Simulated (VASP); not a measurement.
Method: PBE GGA, VASP's PBE PAW potentials (set 64) (plane waves; VASP).

VASP input:

### KPOINTS
```
Automatic mesh
0
Gamma
16 16 16
0 0 0
```

**POSCAR**
```
ZnNi
2.889130
  1.0000000000   0.0000000000   0.0000000000
  0.0000000000   1.0000000000   0.0000000000
  0.0000000000   0.0000000000   1.0000000000
Zn Ni
1 1
Cart
  0.5000000000   0.5000000000   0.5000000000
  0.0000000000   0.0000000000   0.0000000000
```

### INCAR
```
SYSTEM=ZnNi
PREC=Accurate; ENCUT=400; LREAL=F
LASPH=T
EDIFF=1E-6; NELM=100; ALGO=Normal
LMAXMIX=4
ISMEAR=1; SIGMA=0.1
GGA=PE
ISIF=2
LWAVE=F; LCHARG=F
```

POTCAR, in this order: Zn Ni (PBE.64 set). Program: vasp_std.

Estimate the energy per atom (σ→0).

| Quantity | Value |
|---|---|
| energy per atom (σ→0) | -3.529 eV/atom |

**OSZICAR**
```
...
DAV:   6    -0.843296509669E+01   -0.52412E+00   -0.12967E+01  5221   0.662E+01    0.106E+01
DAV:   7    -0.707784781676E+01    0.13551E+01   -0.57133E+00  5332   0.696E+01    0.346E+00
DAV:   8    -0.706584728479E+01    0.12001E-01   -0.21062E-01  5421   0.707E+00    0.141E+00
DAV:   9    -0.705799637482E+01    0.78509E-02   -0.14166E-02  6068   0.177E+00    0.167E-01
DAV:  10    -0.705786226229E+01    0.13411E-03   -0.57235E-04  6522   0.370E-01    0.676E-02
DAV:  11    -0.705785951833E+01    0.27440E-05   -0.35001E-05  6716   0.911E-02    0.206E-02
DAV:  12    -0.705785873594E+01    0.78239E-06   -0.18129E-06  4619   0.168E-02
   1 F= -.70578587E+01 E0= -.70577588E+01  d E =-.299864E-03
```

The structure comes from a computed database's ZnNi entry (Pm-3m); how it stands against other phases isn't given here. The cell was not relaxed at this level. The run is one of a series of settings (KPOINTS 16×16×16 Γ-centred mesh against the base run), some of them coarse on purpose. The run is not spin-polarised, so no magnetic state was tried.
